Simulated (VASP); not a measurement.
A 63-atom supercell of MgO (rock salt) holds Mg vacancy in charge state +2. It is relaxed twice, once without spin polarisation (0 μB) and once with the total moment held at 2 μB. Method: PBE GGA, VASP's PBE PAW potentials (set 64) (plane waves; VASP). Settings: PREC = Normal, LREAL = Auto, ISYM = 0, NELECT = 252.0, EDIFF = 1E-5, 400 eV cut-off, 1×1×1 Γ-centred mesh, Gaussian smearing of 0.050 eV, potentials Mg O.

The cell is charged, with a uniform compensating background. The supercell is sampled at Γ alone, which is coarse: total energies, pressure and levels can be off, energies of defects by several tenths of an eV.

Task: Which of these two spin states lies lower in these runs, and by how much?

Result: The state with 2 μB lies lower, by 0.04 eV. That is within the error of the method and of the Γ-only sampling, so the order is not settled. This charge state leaves four holes in the O 2p states, which PBE tends to spread over many atoms. A state with 4 μB is thus possible too, and was not run.

The cell is a supercell with a defect, built from MgO (rock salt).
